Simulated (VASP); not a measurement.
# Al(110)-(2x1)-Sn surface alloy in VASP

How does Al(110)-(2x1)-Sn surface alloy behave as a surface?

Method: LDA; plane waves and PAW (Al, Sn), in VASP 6.6.1.

## 1. The structure

The cell holds 10 atoms: 9 Al and 1 Sn. Its edges and angles: a = 4.050 Å, b = 5.728 Å, c = 23.316 Å, α = 90.0°, β = 90.0°, γ = 90.0°. Vacuum lies along c.

Coordinates:

```cif
data_structure
_symmetry_space_group_name_H-M 'P 1'
_symmetry_Int_Tables_number 1
_cell_length_a 4.0500
_cell_length_b 5.7276
_cell_length_c 23.3156
_cell_angle_alpha 90.000
_cell_angle_beta 90.000
_cell_angle_gamma 90.000
_cell_volume 540.84
loop_
_atom_site_label
_atom_site_type_symbol
_atom_site_fract_x
_atom_site_fract_y
_atom_site_fract_z
_atom_site_occupancy
Al1 Al 0.00000 0.00000 0.36456 1
Al2 Al 0.00000 0.50000 0.36456 1
Al3 Al 0.50000 0.25000 0.42598 1
Al4 Al 0.50000 0.75000 0.42598 1
Al5 Al 0.00000 0.00000 0.48739 1
Al6 Al 0.00000 0.50000 0.48739 1
Al7 Al 0.50000 0.25000 0.54880 1
Al8 Al 0.50000 0.75000 0.54880 1
Al9 Al 0.00000 0.00000 0.61022 1
Sn10 Sn 0.00000 0.50000 0.63544 1
```

## 2. Relaxing the slab

All atoms relax at the fixed cell.

Contents of INCAR:

```
SYSTEM = Al9Sn
PREC = Normal
ENCUT = 300
EDIFF = 1E-05
NELM = 120
ISMEAR = -1
SIGMA = 0.1
LREAL = .FALSE.
ALGO = Fast
GGA = CA
NBANDS = 25
LORBIT = 11
LWAVE = .FALSE.
LCHARG = .FALSE.
KPAR = 4
IBRION = 2
NSW = 40
ISIF = 2
EDIFFG = -0.03
POTIM = 0.4
MAXMIX = 40
IDIPOL = 3
LDIPOL = .TRUE.
DIPOL = 0.5 0.5 0.49
```

Contents of POSCAR:

```
Al9Sn
1.0
    4.0500000000      0.0000000000      0.0000000000
    0.0000000000      5.7275649276      0.0000000000
    0.0000000000      0.0000000000     23.3155649276
Al Sn
9 1
Direct
    0.0000000000      0.0000000000      0.3645633304
    0.0000000000      0.5000000000      0.3645633304
    0.5000000000      0.2500000000      0.4259768641
    0.5000000000      0.7500000000      0.4259768641
    0.0000000000      0.0000000000      0.4873903977
    0.0000000000      0.5000000000      0.4873903977
    0.5000000000      0.2500000000      0.5488039314
    0.5000000000      0.7500000000      0.5488039314
    0.0000000000      0.0000000000      0.6102174651
    0.0000000000      0.5000000000      0.6354366696
```

Contents of KPOINTS:

```
Automatic mesh
0
Gamma
7 5 1
0 0 0
```

The projector-augmented-wave data sets are Al and Sn (LDA family, release 64).

The run is started by

```bash
> mpirun -np 4 vasp_std
```

Log:

```text
[banner, memory and clock lines left out]
running    4 mpi-ranks, on    1 nodes
 distrk:  each k-point on    1 cores,    4 groups
 distr:  one band on    1 cores,    1 groups

 POSCAR found type information on POSCAR AlSn
 POSCAR found :  2 types and      10 ions
 LDA part: xc-table for (Slater(with rela. corr.)+CA(PZ))
 , standard interpolation
 POSCAR, INCAR and KPOINTS ok, starting setup
 FFT: planning ... GRIDC
 FFT: planning ... GRID_SOFT
 FFT: planning ... GRID
 WAVECAR not read
 entering main loop
       N       E                     dE             d eps       ncg     rms          rms(c)
DAV:   1     0.804948569415E+02    0.80495E+02   -0.67277E+03   600   0.551E+02
DAV:   2    -0.350039748087E+02   -0.11550E+03   -0.10825E+03   846   0.124E+02
DAV:   3    -0.407205179299E+02   -0.57165E+01   -0.55546E+01   718   0.291E+01
DAV:   4    -0.409532057319E+02   -0.23269E+00   -0.23203E+00  1064   0.690E+00
DAV:   5    -0.409572565577E+02   -0.40508E-02   -0.40498E-02   944   0.800E-01    0.496E+00
RMM:   6    -0.395450869984E+02    0.14122E+01   -0.52043E+00   604   0.345E+00    0.296E+00
RMM:   7    -0.398020023072E+02   -0.25692E+00   -0.90786E-01   632   0.224E+00    0.254E+00
RMM:   8    -0.389876307146E+02    0.81437E+00   -0.20769E-01   635   0.126E+00    0.113E+00
RMM:   9    -0.389263867411E+02    0.61244E-01   -0.11424E-01   625   0.103E+00    0.297E-01
RMM:  10    -0.389226188088E+02    0.37679E-02   -0.35967E-02   679   0.555E-01    0.187E-01
RMM:  11    -0.389224905285E+02    0.12828E-03   -0.52845E-03   645   0.295E-01    0.866E-02
RMM:  12    -0.389238398011E+02   -0.13493E-02   -0.25698E-03   626   0.186E-01    0.348E-02
RMM:  13    -0.389248623471E+02   -0.10225E-02   -0.91689E-04   691   0.111E-01    0.251E-02
RMM:  14    -0.389258685233E+02   -0.10062E-02   -0.41831E-04   581   0.592E-02    0.182E-02
RMM:  15    -0.389262808803E+02   -0.41236E-03   -0.11089E-04   549   0.363E-02    0.677E-03
RMM:  16    -0.389265689304E+02   -0.28805E-03   -0.45398E-05   476   0.225E-02    0.573E-03
RMM:  17    -0.389267211765E+02   -0.15225E-03   -0.28307E-05   444   0.161E-02    0.374E-03
RMM:  18    -0.389267509955E+02   -0.29819E-04   -0.10355E-05   422   0.104E-02    0.317E-03
RMM:  19    -0.389267604867E+02   -0.94911E-05   -0.37192E-06   372   0.743E-03
   1 F= -.38926760E+02 E0= -.38833941E+02  d E =-.389268E+02
 curvature:   0.00 expect dE= 0.000E+00 dE for cont linesearch  0.000E+00
 trial: gam= 0.00000 g(F)=  0.349E-01 g(S)=  0.000E+00 ort = 0.000E+00 (trialstep = 0.100E+01)
 search vector abs. value=  0.349E-01
 bond charge predicted
       N       E                     dE             d eps       ncg     rms          rms(c)
DAV:   1    -0.389592313022E+02   -0.32480E-01   -0.17412E-01   766   0.174E+00    0.107E-01
RMM:   2    -0.389598908162E+02   -0.65951E-03   -0.10732E-02   611   0.439E-01    0.516E-02
RMM:   3    -0.389599177048E+02   -0.26889E-04   -0.32724E-03   653   0.229E-01    0.281E-02
RMM:   4    -0.389600314272E+02   -0.11372E-03   -0.56810E-04   751   0.105E-01    0.273E-02
RMM:   5    -0.389600568443E+02   -0.25417E-04   -0.58230E-05   490   0.350E-02    0.270E-02
RMM:   6    -0.389600569413E+02   -0.96961E-07   -0.94120E-06   399   0.167E-02
   2 F= -.38960057E+02 E0= -.38866776E+02  d E =-.332965E-01
[... from here on, the cycles between the ionic steps are left out ...]
   3 F= -.39040550E+02 E0= -.38947522E+02  d E =-.113789E+00
   4 F= -.39095225E+02 E0= -.39004164E+02  d E =-.168464E+00
   5 F= -.39097231E+02 E0= -.39005726E+02  d E =-.170471E+00
   6 F= -.39121186E+02 E0= -.39030525E+02  d E =-.239554E-01
   7 F= -.39159166E+02 E0= -.39073908E+02  d E =-.619350E-01
   8 F= -.39159621E+02 E0= -.39075380E+02  d E =-.623901E-01
   9 F= -.39165299E+02 E0= -.39085333E+02  d E =-.567757E-02
  10 F= -.39167298E+02 E0= -.39085900E+02  d E =-.767724E-02
  11 F= -.39169021E+02 E0= -.39087838E+02  d E =-.172271E-02
  12 F= -.39169436E+02 E0= -.39088416E+02  d E =-.213785E-02
 curvature:  -3.67 expect dE=-0.725E-03 dE for cont linesearch -0.104E-06
 trial: gam= 0.33271 g(F)=  0.198E-03 g(S)=  0.000E+00 ort = 0.413E-05 (trialstep = 0.470E+01)
 search vector abs. value=  0.267E-03
 bond charge predicted
       N       E                     dE             d eps       ncg     rms          rms(c)
DAV:   1    -0.391698228290E+02   -0.38997E-03   -0.26153E-02   628   0.734E-01    0.518E-02
RMM:   2    -0.391696481069E+02    0.17472E-03   -0.15342E-03   623   0.181E-01    0.571E-02
RMM:   3    -0.391698402068E+02   -0.19210E-03   -0.30625E-04   647   0.844E-02    0.720E-02
RMM:   4    -0.391698712227E+02   -0.31016E-04   -0.74713E-05   588   0.434E-02    0.326E-02
RMM:   5    -0.391698758728E+02   -0.46501E-05   -0.17642E-05   430   0.225E-02
  13 F= -.39169876E+02 E0= -.39089110E+02  d E =-.439602E-03
 trial-energy change:   -0.000440  1 .order   -0.000430   -0.000935    0.000075
 step:   4.3533(harm=  4.3533)  dis= 0.00982  next Energy=   -39.169869 (dE=-0.433E-03)
 reached required accuracy - stopping structural energy minimisation
```

The job ended after 83 s (4 MPI ranks of Intel Xeon Platinum 8259CL at 2.50GHz (Skylake/Cascade Lake), shared host; peak memory 0.9 GiB).

Lines that name or quote the potential files are left out of all logs, and their timing lines are given in words.

OUTCAR, selected parts (step 2):

```text
ion  position               nearest neighbor table
   1  0.000  0.000  0.365-   5 2.86   2 2.86   2 2.86   3 2.86   4 2.86   3 2.86   4 2.86
   2  0.000  0.500  0.365-   6 2.86   1 2.86   1 2.86   3 2.86   4 2.86   3 2.86   4 2.86
   3  0.500  0.250  0.426-   7 2.86   6 2.86   5 2.86   5 2.86   6 2.86   4 2.86   4 2.86   1 2.86
                             2 2.86   2 2.86   1 2.86
   4  0.500  0.750  0.426-   8 2.86   6 2.86   5 2.86   5 2.86   6 2.86   3 2.86   3 2.86   1 2.86
                             2 2.86   2 2.86   1 2.86
   5  0.000  0.000  0.487-   1 2.86   3 2.86   4 2.86   3 2.86   4 2.86   6 2.86   6 2.86   8 2.86
                             7 2.86   7 2.86   8 2.86   9 2.86
   6  0.000  0.500  0.487-   2 2.86   3 2.86   4 2.86   3 2.86   4 2.86   5 2.86   5 2.86   8 2.86
                             7 2.86   7 2.86   8 2.86  10 3.45
   7  0.500  0.250  0.549-   3 2.86   8 2.86   8 2.86   9 2.86   9 2.86   5 2.86   5 2.86   6 2.86
                             6 2.86  10 3.20  10 3.20
   8  0.500  0.750  0.549-   4 2.86   7 2.86   7 2.86   9 2.86   9 2.86   5 2.86   5 2.86   6 2.86
                             6 2.86  10 3.20  10 3.20
   9  0.000  0.000  0.610-   7 2.86   8 2.86   7 2.86   8 2.86   5 2.86  10 2.92  10 2.92
  10  0.000  0.500  0.635-   9 2.92   9 2.92   7 3.20   8 3.20   7 3.20   8 3.20   6 3.45

  LATTYP: Found a simple orthorhombic cell.
 ALAT       =     4.0500000000
 B/A-ratio  =     1.4142135624
 C/A-ratio  =     5.7569296118

 Subroutine GETGRP returns: Found  4 space group operations
 (whereof  4 operations were pure point group operations)

The static configuration has the point symmetry C_2v.

 Found     12 irreducible k-points:

   k-points           NKPTS =     12   k-points in BZ     NKDIM =     12   number of bands    NBANDS=     25

   dimension x,y,z NGX =    18 NGY =   24 NGZ =  100
   dimension x,y,z NGXF=    36 NGYF=   48 NGZF=  200

   ENCUT  =  300.0 eV  22.05 Ry    4.70 a.u.   5.72  8.09 32.93*2*pi/ulx,y,z

   NELECT =      31.0000    total number of electrons

 k-points in reciprocal lattice and weights: Automatic mesh
   0.00000000  0.00000000  0.00000000       0.029
   0.14285714  0.00000000  0.00000000       0.057
   0.28571429  0.00000000  0.00000000       0.057
   0.42857143  0.00000000  0.00000000       0.057
   0.00000000  0.20000000  0.00000000       0.057
   0.14285714  0.20000000  0.00000000       0.114
   0.28571429  0.20000000  0.00000000       0.114
   0.42857143  0.20000000  0.00000000       0.114
   0.00000000  0.40000000  0.00000000       0.057
   0.14285714  0.40000000  0.00000000       0.114
   0.28571429  0.40000000  0.00000000       0.114
   0.42857143  0.40000000  0.00000000       0.114

 dipolmoment           0.000000      0.000000      0.000918 electrons x Angstroem

 average (electrostatic) potential at core
       1 -79.1292       2 -79.1738       3 -79.1540       4 -79.1540       5 -79.0088
       6 -79.1918       7 -79.1784       8 -79.1784       9 -79.1878      10 -49.8331

 E-fermi :  -0.3702

 k-point     1 :       0.0000    0.0000    0.0000
  band No.  band energies     occupation
    ...
     10      -2.8398      2.00000
     11      -2.3220      2.00000
     12      -1.6187      1.99999
     13      -1.4370      1.99995
     14      -1.3897      1.99993
     15      -0.0399      0.07094
     16       0.2663      0.00344
     17       0.8210      0.00001
     18       0.9780      0.00000
     19       1.1519      0.00000
    ...

 k-point     2 :       0.1429    0.0000    0.0000
  band No.  band energies     occupation
    ...
     11      -2.6973      2.00000
     12      -2.1791      2.00000
     13      -1.3800      1.99992
     14      -0.5682      1.75750
     15      -0.3493      0.89608
     16      -0.1930      0.29060
     17       0.1213      0.01457
     18       0.3937      0.00096
     19       0.8365      0.00001
     20       0.9315      0.00000
    ...

 k-point     3 :       0.2857    0.0000    0.0000
  band No.  band energies     occupation
    ...
     13      -2.3604      2.00000
     14      -1.8877      2.00000
     15      -1.5053      1.99998
     16      -1.0038      1.99646
     17      -0.4783      1.49325
     18      -0.2477      0.45423
     19       0.6185      0.00010
     20       0.8053      0.00002
     21       1.4559      0.00000
     22       1.9129      0.00000
    ...

  Total       -3.3848726     -3.3013828     -0.1622721      0.0000000      0.0000000      0.0000000
  in kB      -10.0272518     -9.7799239     -0.4807102      0.0000000      0.0000000      0.0000000
  external PRESSURE =      -6.7626286 kB  Pullay stress =       0.0000000 kB

  energy-cutoff  :      300.00
  volume of cell :      540.84
      direct lattice vectors                 reciprocal lattice vectors
     4.050000000  0.000000000  0.000000000     0.246913580  0.000000000  0.000000000
     0.000000000  5.727564928  0.000000000     0.000000000  0.174594267  0.000000000
     0.000000000  0.000000000 23.315564928     0.000000000  0.000000000  0.042889804

 POSITION                                       TOTAL-FORCE (eV/Angst)
 -----------------------------------------------------------------------------------
      0.00000      0.00000      8.63376         0.000000      0.000000      0.012856
      0.00000      2.86378      8.74070         0.000000      0.000000     -0.004349
      2.02500      1.41726      9.98410         0.000000      0.011018     -0.004323
      2.02500      4.31030      9.98410        -0.000000     -0.011018     -0.004323
      0.00000      0.00000     11.34136         0.000000      0.000000      0.020914
      0.00000      2.86378     11.47989         0.000000      0.000000     -0.013909
      2.02500      1.41070     12.77290         0.000000     -0.009068      0.000268
      2.02500      4.31686     12.77290         0.000000      0.009068      0.000268
      0.00000      0.00000     14.05340         0.000000      0.000000     -0.005784
      0.00000      2.86378     14.46270         0.000000      0.000000     -0.001617
 -----------------------------------------------------------------------------------
    total drift:                               -0.000000      0.000000      0.000749

  FREE ENERGIE OF THE ION-ELECTRON SYSTEM (eV)
  ---------------------------------------------------
  free  energy   TOTEN  =       -39.1698758728 eV

  energy  without entropy=      -39.0083448703  energy(sigma->0) =      -39.08911037

 reached required accuracy - stopping structural energy minimisation

 vacuum level on the upper side and lower side of the slab         3.823         3.806

 total charge
# of ion       s       p       d       tot
------------------------------------------
    1        0.487   0.306   0.000   0.793
    2        0.487   0.309   0.000   0.796
    3        0.443   0.349   0.000   0.792
    4        0.443   0.349   0.000   0.792
    5        0.444   0.371   0.000   0.815
    6        0.443   0.354   0.000   0.797
    7        0.445   0.352   0.000   0.797
    8        0.445   0.352   0.000   0.797
    9        0.496   0.309   0.000   0.805
   10        1.513   1.476   0.112   3.101
--------------------------------------------------
tot          5.647   4.525   0.112  10.284

[... 3 further parts left out ...]
```

CONTCAR:

```
Al9Sn
   1.00000000000000
     4.0499999999999998    0.0000000000000000    0.0000000000000000
     0.0000000000000000    5.7275649275999996    0.0000000000000000
     0.0000000000000000    0.0000000000000000   23.3155649276000005
  Al              Sn
     9     1
Direct
     0.0000000000000000    0.0000000000000000    0.3703003165831514
     0.0000000000000000    0.5000000000000000    0.3748871072703172
     0.5000000000000000    0.2474456445912000    0.4282161536418725
     0.5000000000000000    0.7525543554087999    0.4282161536418725
     0.0000000000000000    0.0000000000000000    0.4864285563020184
     0.0000000000000000    0.5000000000000000    0.4923703577709113
     0.5000000000000000    0.2463005885806396    0.5478273256593647
     0.5000000000000000    0.7536994114193606    0.5478273256593647
     0.0000000000000000    0.0000000000000000    0.6027476611991619
     0.0000000000000000    0.5000000000000000    0.6203022241719678
```

This run has no spin polarisation. Its electron count is odd, so without a moment it is a metal by construction. The data set Sn keeps the semicore shell frozen, which is cheaper and a little less accurate. The run keeps the 4 symmetry operations of its start, so it cannot find a distortion of lower symmetry.

Step by step:

```tsv
step	energy less that of the first step (eV)	largest force (eV/Å)
1	0.0000	0.5714
2	-0.0333	0.5380
3	-0.1138	0.4227
4	-0.1685	0.2905
5	-0.1705	0.2357
6	-0.1944	0.1986
7	-0.2324	0.2073
8	-0.2329	0.2375
9	-0.2385	0.1750
10	-0.2405	0.0862
11	-0.2423	0.0528
12	-0.2427	0.0320
13	-0.2431	0.0209
```

The atoms that moved most (Å):

```tsv
atom	dx	dy	dz	length
Sn10	0.000	0.000	-0.353	0.353
Al2	0.000	0.000	0.241	0.241
Al9	0.000	0.000	-0.174	0.174
Al1	0.000	0.000	0.134	0.134
Al6	0.000	0.000	0.116	0.116
Al3	0.000	-0.015	0.052	0.054
Al4	0.000	0.015	0.052	0.054
Al7	0.000	-0.021	-0.023	0.031
```

The relaxed structure:

```
Al Sn
1.0
     4.05000    0.00000    0.00000
     0.00000    5.72756    0.00000
     0.00000    0.00000   23.31556
Al Sn
9 1
Cartesian
  0.0000 0.0000 8.6338
  0.0000 2.8638 8.7407
  2.0250 1.4173 9.9841
  2.0250 4.3103 9.9841
  0.0000 0.0000 11.3414
  0.0000 2.8638 11.4799
  2.0250 1.4107 12.7729
  2.0250 4.3169 12.7729
  0.0000 0.0000 14.0534
  0.0000 2.8638 14.4627
```

Numbers from this step:

| Quantity | Value |
| --- | --- |
| electronic cycles | 104 |
| electrons | 31 |
| free energy (TOTEN) | -39.17 eV |
| energy at zero smearing | -39.09 eV |
| Fermi energy | -0.3702 eV |
| labelled metallic, from the levels on this mesh | yes |
| dipole moment | 0, 0, 9.18e-4 e·Å |

The run ended after 13 ionic steps, 0.243 eV below its first step, once the forces on the free atoms met EDIFFG = -0.03.

Only the dipole across the slab is computed (IDIPOL = 3); zeros along the plane are no results.

[end of part 1 of 3]

[Lines on the potential files, build, host, timing and source positions are cut from VASP's logs without a mark.]

[Logs are printed without paths, hosts, clocks, repeated set-up lines and the standing remarks that a program may print on its own settings, such as how far it seeks lower states.]

[Hosts, paths, dates, database ids (printed as entryN), source tags and the programs' standing remarks are cut or masked in the printed files.]

[In band tables of VASP the shares of atoms and orbitals are scaled to a sum of 1 inside the atoms' spheres.]

[Runs that stopped without an error message from VASP are left out.]
